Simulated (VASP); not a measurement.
# Sr2B3C4 (a cell with a defect) in VASP: a series of runs

Runs on Sr2B3C4 (a cell with a defect). Level: PBE. Tasks: single point.

Program: VASP 6.6.1. These are calculated values, not measurements. Logs are shortened: lines on timing, memory, paths and dates and some standing lists are left out, and cuts for length are marked.

### 1 The structure

The cell holds a defect, 9 atoms: a = 5.404 Å, b = 3.494 Å, c = 7.078 Å, α = 88.96°, β = 70.74°, γ = 109.92°.

The cell was built by a generator and needn't be a form met in nature.

### 2 Single point, PBE

INCAR reads:

```
PREC     = Accurate       # precision mode
ENCUT    = 520            # plane-wave cutoff, eV
EDIFF    = 1E-6           # SCF threshold, eV
ISMEAR   = -1             # smearing method
SIGMA    = 0.1            # smearing width, eV
LREAL    = F              # projectors in reciprocal space
LASPH    = T              # aspherical terms in the spheres
NELM     = 100            # most SCF steps
ALGO     = Fast           # electronic algorithm
ISIF     = 2              # what is computed and relaxed
LWAVE    = F              # write WAVECAR
LCHARG   = F              # write CHGCAR
GGA      = PE             # functional
NBANDS   = 32             # bands
```

KPOINTS reads:

```
regular mesh
0
Gamma
  3 5 2
```

POSCAR reads:

```
Sr2B3C4
1.0
   -1.7944140000      1.7762470000      4.7780720000
    3.4931290000      0.0321390000     -0.0463020000
    0.0642780000      7.0780770000      0.0330280000
C Sr B
4 2 3
Direct
    0.7507265357      0.4201247951      0.3032935149
    0.7245413719      0.3874366959      0.8271542869
    0.2651799211      0.6295361150      0.1599256831
    0.2627628725      0.6747641423      0.7051896993
    0.9844192344      0.9902772646      0.0052027927
    0.9997965207      0.0534836329      0.4885442076
    0.5136727056      0.2788252265      0.6214725036
    0.4937381101      0.2140532091      0.1240720759
    0.4738104202      0.7373591486      0.8995367918
```

Potentials or basis: VASP PAW PBE potentials, release 64 (C, Sr_sv, B).

Started as:

```console
cat potpaw_PBE.64/C/POTCAR potpaw_PBE.64/Sr_sv/POTCAR potpaw_PBE.64/B/POTCAR > POTCAR
mpirun -np 1 vasp_std > vasp.out
```

OUTCAR:

```text
PREC = Accurate
   ENCUT = 520
   EDIFF = 1E-6
   ISMEAR = -1
   LREAL = F
   LASPH = T
   NELM = 100
   ISIF = 2
   GGA = PE

 ion  position               nearest neighbor table
   1  0.751  0.420  0.303-   5 2.53   6 2.73   6 2.77   5 2.82   6 3.57
   2  0.725  0.387  0.827-   8 2.01   9 2.07   7 2.09   5 2.69   5 2.81   6 2.87   6 2.91   5 3.51

   3  0.265  0.630  0.160-   9 1.77   8 1.95   6 2.68   5 2.71   5 2.73   6 3.01   5 3.42
   4  0.263  0.675  0.705-   9 2.03   7 2.03   5 2.66   5 2.78   6 2.92   6 2.96   6 3.50
   5  0.984  0.990  0.005-   1 2.53   4 2.66   2 2.69   3 2.71   3 2.73   4 2.78   2 2.81   1 2.82
                             9 2.88   8 2.88   8 2.94   9 2.94   9 2.95   8 3.00   7 3.06   3 3.42
   6  1.000  0.053  0.489-   3 2.68   1 2.73   1 2.77   7 2.87   2 2.87   2 2.91   8 2.91   4 2.92
                             7 2.92   4 2.96   3 3.01   7 3.08   9 3.17   5 3.46   4 3.50   1 3.57
   7  0.514  0.279  0.621-   4 2.03   2 2.09   6 2.87   6 2.92   5 3.06   6 3.08
   8  0.494  0.214  0.124-   3 1.95   2 2.01   5 2.88   6 2.91   5 2.94   5 3.00
   9  0.474  0.737  0.900-   3 1.77   4 2.03   2 2.07   5 2.88   5 2.94   5 2.95   6 3.17

  LATTYP: Found a triclinic cell.
 ALAT       =     3.4935836903
 B/A-ratio  =     2.8209138233
 C/A-ratio  =     2.5610029918
 COS(alpha) =     0.0026737696
 COS(beta)  =     0.6106681543
 COS(gamma) =     0.6959058955

  Lattice vectors:

 A1 = (   3.4931290000,   0.0321390000,  -0.0463020000)
 A2 = (   6.9219800000,  -7.0137990000,  -0.1256320000)
 A3 = (   5.3518210000,   5.3339690000,  -4.7913460000)

Analysis of symmetry for initial positions (statically):
=====================================================================
 Subroutine PRICEL returns:
 Original cell was already a primitive cell.

 Routine SETGRP: Setting up the symmetry group for a
 triclinic supercell.

 Subroutine GETGRP returns: Found  1 space group operations
 (whereof  1 operations were pure point group operations)
 out of a pool of  2 trial point group operations.

The static configuration has the point symmetry C_1 .

Analysis of symmetry for dynamics (positions and initial velocities):
=====================================================================
 Subroutine PRICEL returns:
 Original cell was already a primitive cell.

 Routine SETGRP: Setting up the symmetry group for a
 triclinic supercell.

 Subroutine GETGRP returns: Found  1 space group operations
 (whereof  1 operations were pure point group operations)
 out of a pool of  2 trial point group operations.

The dynamic configuration has the point symmetry C_1 .

 Subroutine INISYM returns: Found  1 space group operations
 (whereof  1 operations are pure point group operations),
 and found     1 'primitive' translations

----------------------------------------------------------------------------------------

                                     Primitive cell

  volume of cell :     117.3260

  direct lattice vectors                    reciprocal lattice vectors
    -1.794414000  1.776247000  4.778072000     0.002802367 -0.001008704  0.210716857
     3.493129000  0.032139000 -0.046302000     0.287752842 -0.003122844  0.109227042
     0.064278000  7.078077000  0.033028000    -0.002009838  0.141548626 -0.053375462

  length of vectors
     5.404160161  3.493583690  7.078445912     0.210737905  0.307801879  0.151291087

  position of ions in fractional coordinates (direct lattice)
     0.750726536  0.420124795  0.303293515
     0.724541372  0.387436696  0.827154287
     0.265179921  0.629536115  0.159925683
     0.262762872  0.674764142  0.705189699
     0.984419234  0.990277265  0.005202793
     0.999796521  0.053483633  0.488544208
     0.513672706  0.278825226  0.621472504
     0.493738110  0.214053209  0.124072076
     0.473810420  0.737359149  0.899536792

  ion indices of the primitive-cell ions
   primitive index   ion index
                 1           1
                 2           2
                 3           3
                 4           4
                 5           5
                 6           6
                 7           7
                 8           8
                 9           9

----------------------------------------------------------------------------------------

 KPOINTS: regular mesh

Automatic generation of k-mesh.
 Grid dimensions read from file:
 generate k-points for:    3    5    2

 Generating k-lattice:

  Cartesian coordinates                     Fractional coordinates (reciprocal lattice)
     0.000934122 -0.000336235  0.070238952     0.333333333  0.000000000 -0.000000000
     0.057550568 -0.000624569  0.021845408     0.000000000  0.200000000  0.000000000
    -0.001004919  0.070774313 -0.026687731     0.000000000  0.000000000  0.500000000

  Length of vectors
     0.070245968  0.061560376  0.075645543

  Shift w.r.t. Gamma in fractional coordinates (k-lattice)
     0.000000000  0.000000000  0.000000000

 Subroutine IBZKPT returns following result:
 ===========================================

 Found     16 irreducible k-points:

 Following reciprocal coordinates:
            Coordinates               Weight
  0.000000  0.000000  0.000000      1.000000
  0.333333  0.000000  0.000000      2.000000
  0.000000  0.200000 -0.000000      2.000000
  0.333333  0.200000  0.000000      2.000000
 -0.333333  0.200000  0.000000      2.000000
  0.000000  0.400000  0.000000      2.000000
[... 8 lines left out ...]
  0.333333  0.400000  0.500000      2.000000
 -0.333333  0.400000  0.500000      2.000000
   k-points           NKPTS =     16   k-points in BZ     NKDIM =     16   number of bands    NBANDS=     32
   number of dos      NEDOS =    301   number of ions     NIONS =      9
   total plane-waves  NPLWV =  60480
   dimension x,y,z NGX =    40 NGY =   28 NGZ =   54
   dimension x,y,z NGXF=    80 NGYF=   56 NGZF=  108
   ions per type =               4   2   3
   NGX,Y,Z   is equivalent  to a cutoff of  12.31, 13.32, 12.68 a.u.
   NGXF,Y,Z  is equivalent  to a cutoff of  24.61, 26.65, 25.37 a.u.
 SYSTEM =  unknown system
   PREC   = accura    normal or accurate (medium, high low for compatibility)
   ISTART =      0    job   : 0-new  1-cont  2-samecut
   ICHARG =      2    charge: 1-file 2-atom 10-const
   ISPIN  =      1    spin polarized calculation?
   LNONCOLLINEAR =      F non collinear calculations
   LSORBIT =      F    spin-orbit coupling
   LASPH  =      T    aspherical Exc in radial PAW
   ENCUT  =  520.0 eV  38.22 Ry    6.18 a.u.  10.05  6.50 13.16*2*pi/ulx,y,z
   NELM   =    100;   NELMIN=  2; NELMDL= -5     # of ELM steps
   EDIFF  = 0.1E-05   stopping-criterion for ELM
   LREAL  =      F    real-space projection
   EDIFFG = 0.1E-04   stopping-criterion for IOM
   NSW    =      0    number of steps for IOM
   IBRION =     -1    ionic relax: 0-MD 1-quasi-New 2-CG
   NFREE  =      0    steps in history (QN), initial steepest desc. (CG)
   ISIF   =      2    stress and relaxation
   ISYM   =      2    0-nonsym 1-usesym 2-fastsym
   POTIM  = 0.5000    time-step for ionic-motion
   TEBEG  =    0.0;   TEEND  =   0.0 temperature during run
   PSTRESS=    0.0 pullay stress
   NELECT =      45.0000    total number of electrons
   NUPDOWN=      -1.0000    fix difference up-down
   EMIN   =  10.00;   EMAX   =-10.00  energy-range for DOS
   EFERMI =   0.00;   METHOD = LEGACY
   ISMEAR =    -1;   SIGMA  =   0.10  broadening in eV -4-tet -1-fermi 0-gaus
   EFERMI_NEDOS =   21; number of points for ismear=-14 and -15
   IALGO  =     68    algorithm
   IMIX   =      4    mixing-type and parameters
     AMIX     =   0.40;   BMIX     =  1.00
     AMIX_MAG =   1.60;   BMIX_MAG =  1.00
  volume/ion in A,a.u.               =      13.04        87.97
  Fermi-wavevector in a.u.,A,eV,Ry     =   1.189454  2.247742 19.249525  1.414800
  Thomas-Fermi vector in A             =   2.325561
   LORBIT       =      0    0 simple, 1 ext, 2 COOP (PROOUT), +10 PAW based schemes
   GGA     = PE    functional components
   LHFCALC =     F    Hartree Fock is set to
   AEXX    =    0.0000 exact exchange contribution
   IVDW    =     0    specifies the selected vdW correction
   LEPSILON=     F    determine dielectric tensor
   LRPA    =     F    only Hartree local field effects (RPA)
 non-spin polarized calculation
 RMM-DIIS sequential band-by-band and
  energy-cutoff  :      520.00
  volume of cell :      117.33
 maximum number of plane-waves:      3173
   NGX = 21   NGY = 13   NGZ = 27

 number of electron      45.0000000 magnetization

 Free energy of the ion-electron system (eV)
  ---------------------------------------------------
  ext. energy  EPLUGINS =         0.00000000
  ---------------------------------------------------
  free energy    TOTEN  =       -48.45202690 eV

  energy without entropy =      -48.33093317  energy(sigma->0) =      -48.39148004

 E-fermi :   3.8968     XC(G=0): -10.5308

 val. band max:        3.8865005851   @ k =   0.0000   0.4000   0.5000
 cond. band min:       3.9684035049   @ k =   0.0000   0.2000  -0.0000
 fundamental gap:      0.0819029198
 Fermi energy:         3.8968267264

 k-point     1 :       0.0000    0.0000    0.0000
  band No.  band energies     occupation
      1     -30.4043      2.00000
      2     -29.9671      2.00000
      3     -12.9866      2.00000
      4     -12.5956      2.00000
      5     -12.3989      2.00000
      6     -12.2265      2.00000
[... 24 lines left out ...]
     31       8.5461      0.00000
     32       9.3770      0.00000

 k-point     2 :       0.3333    0.0000    0.0000
  band No.  band energies     occupation
      1     -30.4038      2.00000
      2     -29.9663      2.00000
      3     -13.0182      2.00000
      4     -12.7348      2.00000
      5     -12.4576      2.00000
      6     -12.2291      2.00000
[... 24 lines left out ...]
     31       8.3687      0.00000
     32       8.7881      0.00000

 k-point     3 :       0.0000    0.2000   -0.0000
  band No.  band energies     occupation
      1     -30.3821      2.00000
      2     -29.9428      2.00000
      3     -12.8901      2.00000
      4     -12.5816      2.00000
      5     -12.5251      2.00000
      6     -12.3411      2.00000
[... 24 lines left out ...]
     31       8.6453      0.00000
     32       8.8856      0.00000

 k-point     4 :       0.3333    0.2000    0.0000
  band No.  band energies     occupation
      1     -30.3816      2.00000
      2     -29.9421      2.00000
      3     -12.9234      2.00000
      4     -12.6790      2.00000
      5     -12.5390      2.00000
      6     -12.3907      2.00000
[... 24 lines left out ...]
     31       8.4499      0.00000
     32       8.6370      0.00000

 k-point     5 :      -0.3333    0.2000    0.0000
  band No.  band energies     occupation
      1     -30.3819      2.00000
      2     -29.9425      2.00000
      3     -12.8967      2.00000
      4     -12.6258      2.00000
      5     -12.5205      2.00000
      6     -12.3744      2.00000
[... 304 lines left out ...]
     31       8.7552      0.00000
     32       8.8911      0.00000

 k-point    14 :       0.0000    0.4000    0.5000
  band No.  band energies     occupation
      1     -30.3442      2.00000
      2     -29.9048      2.00000
      3     -12.9686      2.00000
      4     -12.7480      2.00000
      5     -12.5263      2.00000
      6     -12.4300      2.00000
[... 24 lines left out ...]
     31       9.1323      0.00000
     32       9.3548      0.00000

 k-point    15 :       0.3333    0.4000    0.5000
  band No.  band energies     occupation
      1     -30.3441      2.00000
      2     -29.9046      2.00000
      3     -12.9723      2.00000
      4     -12.7347      2.00000
      5     -12.5330      2.00000
      6     -12.4400      2.00000
[... 24 lines left out ...]
     31       9.1407      0.00000
     32       9.6944      0.00000

 k-point    16 :      -0.3333    0.4000    0.5000
  band No.  band energies     occupation
      1     -30.3443      2.00000
      2     -29.9049      2.00000
      3     -12.9730      2.00000
      4     -12.7519      2.00000
      5     -12.5239      2.00000
      6     -12.4259      2.00000
[... 24 lines left out ...]
     31       9.0459      0.00000
     32       9.5847      0.00000

------------------------ aborting loop because EDIFF is reached ----------------------------------------

  FORCE on cell =-STRESS in cart. coord.  units (eV):
  Direction    XX          YY          ZZ          XY          YZ          ZX
  --------------------------------------------------------------------------------------
  -------------------------------------------------------------------------------------
  Total      -15.2147501    -14.9838089    -12.4093534     -1.0613311     -0.0225746     -0.3878688
  in kB     -207.7691527   -204.6154711   -169.4592954    -14.4932956     -0.3082739     -5.2966484
  external PRESSURE =    -193.9479731 kB  Pullay stress =       0.0000000 kB

 VOLUME and BASIS-vectors are now :
 -----------------------------------------------------------------------------
  energy-cutoff  :      520.00
  volume of cell :      117.33
      direct lattice vectors                 reciprocal lattice vectors
    -1.794414000  1.776247000  4.778072000     0.002802367 -0.001008704  0.210716857
     3.493129000  0.032139000 -0.046302000     0.287752842 -0.003122844  0.109227042
     0.064278000  7.078077000  0.033028000    -0.002009838  0.141548626 -0.053375462

 POSITION                                       TOTAL-FORCE (eV/Angst)
 -----------------------------------------------------------------------------------
      0.13993      3.49371      3.57759        -0.185769      0.499425     -2.259171
      0.10641      7.15408      3.47129         0.208161     -0.347672     -3.906141
      1.73349      1.62322      1.24318         0.491523     -1.098150      3.787246
      1.93086      5.47981      1.24755        -0.121414      1.188856      4.336058
      1.69305      1.81722      4.65795         0.402552     -0.601621      0.096414
     -1.57582      5.23556      4.79076        -0.316679      0.752353      0.402661
      0.09218      5.32020      2.46198        -0.432861     -0.066868     -1.087411
     -0.13028      1.76207      2.35330        -0.106789      0.009898      0.092213
      1.78330      7.23229      2.25947         0.061277     -0.336220     -1.461869
 -----------------------------------------------------------------------------------
    total drift:                               -0.000044     -0.000929     -0.000389

  FREE ENERGIE OF THE ION-ELECTRON SYSTEM (eV)
  ---------------------------------------------------
  free  energy   TOTEN  =       -48.4520269014 eV

  energy  without entropy=      -48.3309331694  energy(sigma->0) =      -48.39148004
```

It took 2.8 min on 1 thread of AMD EPYC 7R43 (Zen 3), shared host; peak memory 0.21 GiB.

Results:

```yaml
Free_energy: -48.4520 eV
Pressure: -19.4 GPa
Largest_force: 4.498 eV/Å
Band_gap_on_the_k_mesh: none (metal or under the smearing width)
```

Forces on the atoms (eV/Å):
```
C   -0.186  0.499 -2.259
C    0.208 -0.348 -3.906
C    0.492 -1.098  3.787
C   -0.121  1.189  4.336
Sr   0.403 -0.602  0.096
Sr  -0.317  0.752  0.403
B   -0.433 -0.067 -1.087
B   -0.107  0.010  0.092
B    0.061 -0.336 -1.462
```

Stress tensor (GPa, compression positive):
```
-20.78  -1.45  -0.53
 -1.45 -20.46  -0.03
 -0.53  -0.03 -16.95
```

Levels at points of the mesh, in eV from the Fermi level:
| k point | band 20 | band 21 | band 22 | band 23 | band 24 | band 25 | band 26 | band 27 |
| --- | --- | --- | --- | --- | --- | --- | --- | --- |
| (0.00, 0.00, 0.00) | -0.70 | -0.35 | -0.31 | 0.41 | 0.53 | 1.24 | 1.93 | 2.09 |
| (0.00, 0.00, 0.50) | -1.78 | -0.65 | 0.10 | 0.52 | 1.33 | 1.56 | 2.01 | 2.61 |

Caveat: the k mesh is coarse (spacing up to 0.48 Å⁻¹), so the values aren't converged; so large a pressure means that the cell lies far from this level's equilibrium, or that cutoff or potentials fall short.

### 3 Single point, PBE

INCAR reads:

```
ALGO = Fast
EDIFF = 1E-6
ENCUT = 520
GGA = PE
ISIF = 2
ISMEAR = -1
LASPH = True
LCHARG = False
LREAL = False
LWAVE = False
NBANDS = 32
NELM = 60
PREC = Accurate
SIGMA = 0.1
```

KPOINTS reads:

```
k-points
0
Gamma
  3 5 2
```

POSCAR reads:

```
Sr2B3C4
1.0
   -1.7944140000      1.7762470000      4.7780720000
    3.4931290000      0.0321390000     -0.0463020000
    0.0642780000      7.0780770000      0.0330280000
C Sr B
4 2 3
Direct
    0.7601160512      0.4304383376      0.3063138882
    0.7103501058      0.3653392013      0.8373193904
    0.2779186937      0.6466304547      0.1478670969
    0.2672823692      0.6922776128      0.7107131476
    0.9791639505      0.9909351871      0.0060683579
    1.0035629505      0.0557033939      0.4870759485
    0.5140550680      0.2542878319      0.6177760811
    0.4919221197      0.2228753775      0.1254471828
    0.4607136763      0.7368933365      0.9125141899
```

Potentials or basis: VASP PAW PBE potentials, release 64 (C, Sr_sv, B).

Started as:

```console
cat potpaw_PBE.64/C/POTCAR potpaw_PBE.64/Sr_sv/POTCAR potpaw_PBE.64/B/POTCAR > POTCAR
mpirun -np 1 vasp_std > vasp.out
```

Run time: 3 min. Hardware: 1 thread of AMD EPYC 7R43 (Zen 3), shared host; peak memory 0.21 GiB.

It converged, with:

```
Free energy            : -49.0520 eV
Pressure               : -17.5 GPa
Largest force          : 4.313 eV/Å
Band gap on the k mesh : none (metal or under the smearing width)
```

Forces in eV/Å, atoms in the order of the input:
```
C   -0.323  0.670 -2.500
C   -0.258 -0.364 -3.523
C    0.442  0.398  3.016
C    0.166  0.953  4.202
Sr   0.514 -0.601 -0.026
Sr  -0.320  0.862  0.323
B   -0.535  0.146 -1.051
B   -0.171 -0.509  0.255
B    0.485 -1.555 -0.695
```

Stress tensor (GPa, compression positive):
```
-19.55  -0.88  -3.09
 -0.88 -18.75   0.38
 -3.09   0.38 -14.31
```

Levels at points of the mesh, in eV from the Fermi level:
```
           k point  band 19  band 20  band 21  band 22  band 23  band 24  band 25  band 26
(0.00, 0.00, 0.00)    -1.65    -0.56    -0.44    -0.36     0.45     0.63     1.05     1.86
(0.00, 0.00, 0.50)    -2.17    -1.59    -0.43     0.08     0.42     1.13     1.60     2.13
```

Caveat: the k mesh is coarse (spacing up to 0.48 Å⁻¹), so the values aren't converged; so large a pressure means that the cell lies far from this level's equilibrium, or that cutoff or potentials fall short.
